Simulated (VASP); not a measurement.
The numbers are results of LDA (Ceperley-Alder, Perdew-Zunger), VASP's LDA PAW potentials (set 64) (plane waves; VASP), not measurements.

A VASP calculation is set up with these files.

**KPOINTS**
```
kpoints
0
Gamma
15 15 15
0 0 0
```

File POSCAR:
```
Ca
1.0
  0.0000000000   2.0531472781   2.0531472781
  2.0531472781   0.0000000000   2.0531472781
  2.0531472781   2.0531472781   0.0000000000
Ca
1
Cartesian
  0.0000000000   0.0000000000   0.0000000000
```

**INCAR**
```
SYSTEM = Ca
PREC = Accurate; ENCUT = 500; LREAL = F
LASPH = T
EDIFF = 1E-6; NELM = 100; ALGO = Normal
ISMEAR = 1; SIGMA = 0.1
IBRION = 2; NSW = 40; ISIF = 3
EDIFFG = -0.02; PSTRESS = 450
LWAVE = F; LCHARG = F
```

POTCAR, in this order: Ca_sv (LDA.64 set). Program: vasp_std.

Task: Predict the energy per atom (σ→0), volume per atom, band gap (on the k-mesh).

Result: 
The energy per atom (σ→0) is -359 meV/atom and the band gap (on the k-mesh) is none (metal, semimetal or under 0.01 eV). The volume per atom is 17.23 Å^3/atom.

OSZICAR:
```
...
       N       E                     dE             d eps       ncg     rms          rms(c)
DAV:   1    -0.359938453584E+00   -0.21806E-01   -0.44333E-02  2465   0.254E+00    0.272E-01
DAV:   2    -0.358486737547E+00    0.14517E-02   -0.38196E-03  2253   0.732E-01    0.101E-01
DAV:   3    -0.358294809011E+00    0.19193E-03   -0.14804E-03  2876   0.345E-01    0.298E-02
DAV:   4    -0.358319743090E+00   -0.24934E-04   -0.44981E-05  2380   0.730E-02    0.205E-02
DAV:   5    -0.358363123256E+00   -0.43380E-04   -0.99519E-05  3133   0.456E-02    0.956E-03
DAV:   6    -0.358363348000E+00   -0.22474E-06   -0.99785E-07  1510   0.113E-02
   3 F= 0.44803515E+01 E0= 0.44802099E+01  d E =-.142438E-03
```

The crystal is Ca in the fcc structure. This run relaxes it under an external pressure of 45 GPa, where fcc is a hypothetical phase: real calcium turns bcc and then simple cubic under compression. F and E0 in the last line of the log include the pressure-volume term, while the energy per atom given above doesn't. Symmetry was kept, so distortions that lower it aren't found.
